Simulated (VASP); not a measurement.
# Al(110)-(2x1)-Sn surface alloy in VASP

How does Al(110)-(2x1)-Sn surface alloy behave as a surface?

Program: VASP 6.6.1. Level of theory: LDA; plane waves and PAW (Al, Sn). Results are calculated unless marked as measured.

Report form: the programs' logs are mostly left out.

## 1. Set-up

The cell holds 10 atoms: 9 Al and 1 Sn. Its edges and angles: a = 4.050 Å, b = 5.728 Å, c = 23.316 Å, α = 90.0°, β = 90.0°, γ = 90.0°. Vacuum lies along c.

## 2. Relaxing the slab

All atoms relax at the fixed cell.

INCAR

```
SYSTEM = Al9Sn
PREC = Normal
ENCUT = 300
EDIFF = 1E-05
NELM = 120
ISMEAR = -1
SIGMA = 0.1
LREAL = .FALSE.
ALGO = Fast
GGA = CA
NBANDS = 25
LORBIT = 11
LWAVE = .FALSE.
LCHARG = .FALSE.
KPAR = 4
IBRION = 2
NSW = 40
ISIF = 2
EDIFFG = -0.03
POTIM = 0.4
MAXMIX = 40
IDIPOL = 3
LDIPOL = .TRUE.
DIPOL = 0.5 0.5 0.49
```

POSCAR

```
Al9Sn
1.0
    4.0500000000      0.0000000000      0.0000000000
    0.0000000000      5.7275649276      0.0000000000
    0.0000000000      0.0000000000     23.3155649276
Al Sn
9 1
Direct
    0.0000000000      0.0000000000      0.3645633304
    0.0000000000      0.5000000000      0.3645633304
    0.5000000000      0.2500000000      0.4259768641
    0.5000000000      0.7500000000      0.4259768641
    0.0000000000      0.0000000000      0.4873903977
    0.0000000000      0.5000000000      0.4873903977
    0.5000000000      0.2500000000      0.5488039314
    0.5000000000      0.7500000000      0.5488039314
    0.0000000000      0.0000000000      0.6102174651
    0.0000000000      0.5000000000      0.6354366696
```

KPOINTS

```
Automatic mesh
0
Gamma
7 5 1
0 0 0
```

The projector-augmented-wave data sets are Al and Sn (LDA family, release 64).

Launch:

```
$ mpirun -np 4 vasp_std
```

The job ended after 83 s (4 MPI ranks of Intel Xeon Platinum 8259CL at 2.50GHz (Skylake/Cascade Lake), shared host; peak memory 0.9 GiB).

This run has no spin polarisation. Its electron count is odd, so without a moment it is a metal by construction. The data set Sn keeps the semicore shell frozen, which is cheaper and a little less accurate. The run keeps the 4 symmetry operations of its start, so it cannot find a distortion of lower symmetry.

The steps of the relaxation:

```
step  energy less that of the first step (eV)  largest force (eV/Å)
   1                                   0.0000                0.5714
   2                                  -0.0333                0.5380
   3                                  -0.1138                0.4227
   4                                  -0.1685                0.2905
   5                                  -0.1705                0.2357
   6                                  -0.1944                0.1986
   7                                  -0.2324                0.2073
   8                                  -0.2329                0.2375
   9                                  -0.2385                0.1750
  10                                  -0.2405                0.0862
  11                                  -0.2423                0.0528
  12                                  -0.2427                0.0320
  13                                  -0.2431                0.0209
```

The atoms that moved most (Å):

```
atom     dx      dy      dz  length
Sn10  0.000   0.000  -0.353   0.353
 Al2  0.000   0.000   0.241   0.241
 Al9  0.000   0.000  -0.174   0.174
 Al1  0.000   0.000   0.134   0.134
 Al6  0.000   0.000   0.116   0.116
 Al3  0.000  -0.015   0.052   0.054
 Al4  0.000   0.015   0.052   0.054
 Al7  0.000  -0.021  -0.023   0.031
```

The relaxed structure:

```xyz
10
Lattice="4.0500 0.0000 0.0000 0.0000 5.7276 0.0000 0.0000 0.0000 23.3156" Properties=species:S:1:pos:R:3
Al    0.0000    0.0000    8.6338
Al    0.0000    2.8638    8.7407
Al    2.0250    1.4173    9.9841
Al    2.0250    4.3103    9.9841
Al    0.0000    0.0000   11.3414
Al    0.0000    2.8638   11.4799
Al    2.0250    1.4107   12.7729
Al    2.0250    4.3169   12.7729
Al    0.0000    0.0000   14.0534
Sn    0.0000    2.8638   14.4627
```

Numbers from this step:

```
electronic cycles       : 104
electrons               : 31
free energy (TOTEN)     : -39.17 eV
energy at zero smearing : -39.09 eV
Fermi energy            : -0.3702 eV
metallic                : yes
dipole moment           : 0, 0, 9.18e-4 e·Å
```

The run ended after 13 ionic steps, 0.243 eV below its first step, once the forces on the free atoms met EDIFFG = -0.03.

## 3. Potential and states of the slab

A static run writes the electrostatic potential without exchange and correlation (LVHAR), which is flat in the vacuum and gives the level to count from. The dipole correction cancels the field that unlike faces would set up across the vacuum.

INCAR

```
SYSTEM = Al9Sn
PREC = Normal
ENCUT = 300
EDIFF = 1E-06
NELM = 120
ISMEAR = -1
SIGMA = 0.1
LREAL = .FALSE.
ALGO = Fast
GGA = CA
NBANDS = 39
LORBIT = 11
LWAVE = .TRUE.
LCHARG = .TRUE.
IDIPOL = 3
LDIPOL = .TRUE.
DIPOL = 0.5 0.5 0.49
LVHAR = .TRUE.
LVACPOTAV = .TRUE.
LELF = .TRUE.
NEDOS = 1500
```

POSCAR

```
Al9Sn
1.0
    4.0500000000      0.0000000000      0.0000000000
    0.0000000000      5.7275649276      0.0000000000
    0.0000000000      0.0000000000     23.3155649276
Al Sn
9 1
Direct
    0.0000000000      0.0000000000      0.3703003166
    0.0000000000      0.5000000000      0.3748871073
    0.5000000000      0.2474456446      0.4282161536
    0.5000000000      0.7525543554      0.4282161536
    0.0000000000      0.0000000000      0.4864285563
    0.0000000000      0.5000000000      0.4923703578
    0.5000000000      0.2463005886      0.5478273257
    0.5000000000      0.7536994114      0.5478273257
    0.0000000000      0.0000000000      0.6027476612
    0.0000000000      0.5000000000      0.6203022242
```

KPOINTS is that of step 2.

Launch:

```
$ mpirun -np 4 vasp_std
```

The job ended after 41 s (4 MPI ranks; peak memory 0.62 GiB).

Numbers from this step:

| Property | Result |
| --- | --- |
| electronic cycles | 24 |
| Fermi energy | -0.3711 eV |
| DOS at the Fermi level | 4.919 states/eV/cell |
| dipole moment | 0, 0, 0.001253 e·Å |
| vacuum levels | 3.836, 3.826 eV |
| work functions of the upper and lower face | 4.207, 4.197 eV |

The density of states has structure finer than the step of the table below, so its rows give means over 1 eV, whole bins alone (the curve runs from -11.9 to 7.95 eV). Peaks (eV: height): total -2.2: 5.07, 0.5: 6.11, 1.7: 6.17, 5.2: 10.1; Al s -6.0: 0.764, -4.8: 0.627, -3.8: 0.506, 0.4: 0.494; Al p 1.7: 0.880, 3.7: 0.943, 5.2: 1.13, 6.4: 1.14; Sn s -9.2: 0.405, -8.6: 0.449, -8.0: 0.364, -6.8: 0.314; Sn p -2.3: 0.432, 0.1: 0.438, 2.7: 0.387, 3.2: 0.361.

Means over bins of 0.071 eV. Density of states against energy, zero at the Fermi level; means over each step; values in states/eV/cell:

```
energy (eV)  total    Al s     Al p     Sn s     Sn p
        -11  0.415  0.0986  0.00424   0.0349  0.00447
        -10  0.983   0.213   0.0225    0.101   0.0132
         -9   2.07   0.376   0.0765    0.334   0.0275
         -8   2.00   0.354    0.109    0.254   0.0278
         -7   1.98   0.341    0.129    0.220   0.0245
         -6   3.06   0.547    0.225    0.174   0.0768
         -5   2.88   0.491    0.245    0.105    0.100
         -4   3.38   0.479    0.350   0.0906    0.171
         -3   3.81   0.360    0.485   0.0724    0.282
         -2   4.58   0.363    0.649   0.0580    0.326
         -1   3.82   0.331    0.502   0.0494    0.269
          0   4.94   0.443    0.607   0.0489    0.363
          1   5.08   0.429    0.644   0.0351    0.310
          2   5.22   0.334    0.724   0.0243    0.295
          3   6.20   0.387    0.793   0.0395    0.330
          4   6.76   0.341    0.830   0.0292    0.251
          5   8.94   0.345    0.982   0.0335    0.271
          6   8.38   0.274     1.04   0.0324    0.188
          7   4.76   0.140    0.673  0.00932   0.0913
```

The planar average of the electrostatic potential oscillates, so the rows of the table below give means over windows of 1.4 Å about each position, cut where the curve ends. Its maxima inside the range that stand out by 2 % of the span (Å: eV): 9.3: -6.56, 10.7: -5.04, 12.1: -5.85, 13.4: -5.90. Its minima: 8.7: -10.2, 9.9: -10.6, 11.4: -10.4, 12.8: -10.6, 14.1: -9.23.

Zero at the Fermi level. Table of planar average of the electrostatic potential by height; means over each step:

```
height (Å)  planar average of the electrostatic potential (eV)
      0.70                                                4.20
      2.10                                                4.20
      3.50                                                4.20
      4.90                                                4.19
      6.30                                                4.04
      7.70                                               0.220
      9.10                                               -8.53
     10.50                                               -7.92
     11.90                                               -8.32
     13.30                                               -8.23
     14.70                                               -4.84
     16.10                                                3.41
     17.50                                                4.18
     18.90                                                4.21
     20.30                                                4.21
     21.70                                                4.21
     23.10                                                4.21
```

Density of states in the PAW spheres, an atom over height of the layer and energy from the Fermi level.

Values in states/eV, 22 rows by 8 columns, each cell a mean:
```
0.136 0.165 0.133 0.103 0.139 0.123 0.155 0.468
0.142 0.123 0.112 0.095 0.091 0.118 0.129 0.485
0.122 0.133 0.083 0.094 0.073 0.092 0.147 0.381
0.110 0.095 0.074 0.082 0.067 0.079 0.099 0.314
0.127 0.084 0.087 0.096 0.082 0.087 0.102 0.365
0.091 0.106 0.101 0.115 0.111 0.101 0.109 0.302
0.128 0.132 0.104 0.111 0.118 0.109 0.128 0.398
0.131 0.131 0.102 0.106 0.106 0.098 0.113 0.474
0.091 0.096 0.093 0.092 0.103 0.086 0.088 0.365
0.091 0.117 0.099 0.076 0.092 0.098 0.091 0.383
0.098 0.101 0.093 0.093 0.083 0.100 0.103 0.328
0.100 0.072 0.092 0.099 0.086 0.093 0.086 0.296
0.087 0.074 0.090 0.095 0.088 0.093 0.084 0.226
0.107 0.110 0.090 0.074 0.105 0.099 0.113 0.245
0.083 0.071 0.062 0.073 0.082 0.063 0.081 0.181
0.060 0.073 0.071 0.072 0.073 0.065 0.065 0.207
0.056 0.112 0.090 0.074 0.098 0.090 0.083 0.267
0.072 0.091 0.101 0.084 0.097 0.101 0.094 0.276
0.073 0.038 0.051 0.052 0.046 0.058 0.040 0.286
0.072 0.053 0.049 0.057 0.042 0.053 0.040 0.262
0.054 0.049 0.060 0.066 0.047 0.061 0.055 0.173
0.052 0.057 0.075 0.081 0.057 0.067 0.056 0.314
```
Columns: height of the layer (Å) from 8.6 to 14.5 (not evenly spaced); rows upwards: energy from the Fermi level (eV) from -7.9 to 0.5.

ELF in the cb plane at fractional x = 0.000, with atoms of Al and Sn within 0.2 Å of it. It is the smooth field of the valence electrons, not physical close to the nuclei.

Ten even steps from '0' (0.00) to '9' (0.93), each cell a mean:
```
25789841246662014665312688742000000000000000
13689985444554345544446887531000000000000000
12468887633345555433457876421000000000000000
01357887632234554322356776531000000000000000
01367888643345665422367888763200000000000000
12578985444555334544578999986410000000000000
13689851135664102555688999997521002000000000
13689840036664002566788999998521000000000000
13578874345565223554678999997420000000000000
02468887543345555433468999875310000000000000
01357887632234554322357887542100000000000000
02467887532234554322357776421000000010000000
13578987543455555544457887421000000000000000
24789862245653125655323788641000000000000000
35799730146762004665300588752100000000000000
```
Columns run along c (16.0 Å, from fractional 0.27 to 0.95 of the cell), rows up along b (5.7 Å). Atoms in or near the plane, at fractional coordinates: Al at (0.37, 0.00), Al at (0.37, 0.50), Al at (0.49, 0.00), Al at (0.49, 0.50), Al at (0.60, 0.00), Sn at (0.62, 0.50).

Electrostatic potential energy in the cb plane at fractional x = 0.000, with atoms of Al and Sn within 0.2 Å of it. With pseudopotentials it is smooth inside the atoms' cores, unlike the true potential.

Values in eV, 8 rows by 16 columns, each cell a mean:
```
  3  -6 -48 -11 -17 -44  -4 -31 -32   1   4   4   4   4   4   4
  4   1  -4   0  -1  -4   1  -3  -3   2   4   4   4   4   4   4
  3   1  -9  -2  -2 -10  -1  -5 -17  -2   3   4   4   4   4   4
  3  -5 -59 -21 -15 -62  -8 -19 -34 -12   3   4   4   4   4   4
  3  -3 -46 -15 -11 -49  -6 -16 -32 -10   3   4   4   4   4   4
  4   2  -4  -1   0  -4   1  -2 -10   0   4   4   4   4   4   4
  3   0 -10  -2  -3 -10   0  -7  -7   2   4   4   4   4   4   4
  3  -8 -62 -15 -24 -57  -5 -41 -41   0   4   4   4   4   4   4
```
Columns run along c (16.0 Å, from fractional 0.27 to 0.95 of the cell; values clipped at the 3rd and 97th percentile), rows up along b (5.7 Å). Atoms in or near the plane, at fractional coordinates: Al at (0.37, 0.00), Al at (0.37, 0.50), Al at (0.49, 0.00), Al at (0.49, 0.50), Al at (0.60, 0.00), Sn at (0.62, 0.50).

Valence density in the cb plane at fractional x = 0.000, with atoms of Al and Sn within 0.2 Å of it. It is the smooth field of the valence electrons, not physical close to the nuclei.

Values in e/Å³, 8 rows by 16 columns, each cell a mean:
```
0.02 0.12 0.13 0.20 0.19 0.14 0.21 0.16 0.15 0.07 0.01 0.00 0.00 0.00 0.00 0.00
0.01 0.09 0.21 0.15 0.16 0.19 0.14 0.18 0.20 0.06 0.01 0.00 0.00 0.00 0.00 0.00
0.01 0.09 0.21 0.17 0.17 0.19 0.15 0.19 0.25 0.12 0.01 0.00 0.00 0.00 0.00 0.00
0.01 0.11 0.09 0.19 0.20 0.08 0.19 0.20 0.05 0.19 0.02 0.00 0.00 0.00 0.00 0.00
0.01 0.11 0.13 0.19 0.20 0.12 0.19 0.21 0.12 0.18 0.02 0.00 0.00 0.00 0.00 0.00
0.01 0.08 0.21 0.16 0.16 0.19 0.14 0.18 0.24 0.10 0.01 0.00 0.00 0.00 0.00 0.00
0.01 0.10 0.21 0.17 0.17 0.19 0.16 0.18 0.20 0.06 0.01 0.00 0.00 0.00 0.00 0.00
0.02 0.12 0.08 0.21 0.19 0.10 0.22 0.14 0.12 0.07 0.01 0.00 0.00 0.00 0.00 0.00
```
Columns run along c (16.0 Å, from fractional 0.27 to 0.95 of the cell), rows up along b (5.7 Å). Atoms in or near the plane, at fractional coordinates: Al at (0.37, 0.00), Al at (0.37, 0.50), Al at (0.49, 0.00), Al at (0.49, 0.50), Al at (0.60, 0.00), Sn at (0.62, 0.50).

The map of layer states is cut here 0.5 eV above the Fermi level, so it leaves out the states above that.

The vacuum level lies 4.21 eV above the Fermi level at the upper face; both faces agree, as the slab has next to no dipole.

The program found no field-free point at its default tolerance, but its printed level agrees with the flat part of the planar average.

On this mesh the fine structure of the density of states is sampling noise, and high empty states may be cut by the number of bands.

## 4. Tunnelling image, filled states within 1 eV

A partial density over this window, at constant height above the top atom, is the Tersoff-Hamann picture of a tunnelling image.

INCAR

```
SYSTEM = Al9Sn
PREC = Normal
ENCUT = 300
EDIFF = 1E-05
NELM = 120
ISMEAR = -1
SIGMA = 0.1
LREAL = .FALSE.
ALGO = Fast
GGA = CA
NBANDS = 40
LWAVE = .FALSE.
LCHARG = .FALSE.
ISTART = 1
LPARD = .TRUE.
NBMOD = -3
EINT = -1 0
LSEPB = .FALSE.
LSEPK = .FALSE.
```

POSCAR is that of step 3.

KPOINTS is that of step 3.

The WAVECAR or CHGCAR of an earlier step is read.

Launch:

```
$ mpirun -np 4 vasp_std
```

It took 2.4 s on 4 MPI ranks.

Local density of states in the window along a and b. Constant height, 2.5 Å above the top atom.

Values in units of 1e-3 e/Å³, 12 rows by 16 columns, each cell a mean:
```
0.7 0.6 0.6 0.5 0.4 0.4 0.3 0.3 0.3 0.3 0.4 0.4 0.5 0.6 0.6 0.6
0.6 0.6 0.6 0.5 0.4 0.4 0.3 0.3 0.3 0.3 0.4 0.4 0.5 0.5 0.6 0.6
0.7 0.6 0.6 0.5 0.5 0.4 0.3 0.3 0.3 0.3 0.4 0.4 0.5 0.6 0.6 0.7
0.8 0.8 0.7 0.6 0.5 0.5 0.4 0.4 0.4 0.4 0.4 0.5 0.6 0.7 0.8 0.8
1.1 1.1 1.0 0.8 0.7 0.6 0.5 0.4 0.4 0.5 0.5 0.6 0.8 0.9 1.0 1.1
1.3 1.3 1.1 1.0 0.8 0.7 0.6 0.5 0.5 0.5 0.6 0.7 0.9 1.1 1.2 1.3
1.3 1.2 1.1 1.0 0.8 0.6 0.5 0.5 0.5 0.5 0.6 0.7 0.9 1.0 1.2 1.3
1.0 1.0 0.9 0.8 0.7 0.6 0.5 0.4 0.4 0.4 0.5 0.6 0.7 0.9 1.0 1.0
0.8 0.7 0.7 0.6 0.5 0.4 0.4 0.4 0.3 0.4 0.4 0.5 0.6 0.6 0.7 0.8
0.6 0.6 0.6 0.5 0.4 0.4 0.3 0.3 0.3 0.3 0.4 0.4 0.5 0.5 0.6 0.6
0.6 0.6 0.6 0.5 0.4 0.4 0.3 0.3 0.3 0.3 0.4 0.4 0.5 0.5 0.6 0.6
0.7 0.6 0.6 0.5 0.4 0.4 0.3 0.3 0.3 0.3 0.4 0.4 0.5 0.6 0.6 0.7
```
Columns: along a (fractional) from 0 to 0.972; rows upwards: along b (fractional) from 0 to 0.979.

[end of part 1 of 2]

[Lines on the potential files, build, host, timing and source positions are cut from VASP's logs without a mark.]

[Logs are printed without paths, hosts, clocks, repeated set-up lines and the standing remarks that a program may print on its own settings, such as how far it seeks lower states.]

[Hosts, paths, dates, database ids (printed as entryN), source tags and the programs' standing remarks are cut or masked in the printed files.]

[Runs that stopped without an error message from VASP are left out.]

[In band tables of VASP the shares of atoms and orbitals are scaled to a sum of 1 inside the atoms' spheres.]
